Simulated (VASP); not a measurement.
GaF, 2 atoms in the cell. The structure is cubic, space group F-43m (No. 216). Conventional cell: a = 5.154 Å, b = 5.154 Å, c = 5.154 Å, α = 90.00°, β = 90.00°, γ = 90.00°. Ga (site symmetry -43m) is surrounded by 4 F at 2.23 Å. F (site symmetry -43m) has 4 Ga at 2.23 Å as nearest neighbours. The cell was built by a generator and needn't be a form met in nature.

```yaml
Program: VASP 6.6.1
Task: relaxation of cell and atoms
Functional: PBE
Potentials_or_basis: VASP PAW PBE potentials, release 64 (Ga_d, F)
Cutoff: 600 eV
k_mesh: 9 × 9 × 9
Occupations: fermi-dirac, width 0.05 eV
Spin: no spin polarisation
Further_INCAR_settings: ALGO = Normal; EDIFF = 1e-07; IBRION = 2; EDIFFG = -0.005; NSW = 40; ISIF = 3
```

Potentials or basis: VASP PAW PBE potentials, release 64 (Ga_d, F).

The run is started by

```bash
$ cat potpaw_PBE.64/Ga_d/POTCAR potpaw_PBE.64/F/POTCAR > POTCAR
$ mpirun -np 1 vasp_std > vasp.out
```

Hardware: 1 thread of Intel(R) Xeon(R) 6975P-C (Granite Rapids), with other jobs on the host.

Problem. Estimate the wall time of this run.

Solution. It took 80 s on 1 thread of Intel(R) Xeon(R) 6975P-C (Granite Rapids) (shared host), peak memory 0.18 GiB. Counts: scf iterations 104, k points 35, ion steps 20.
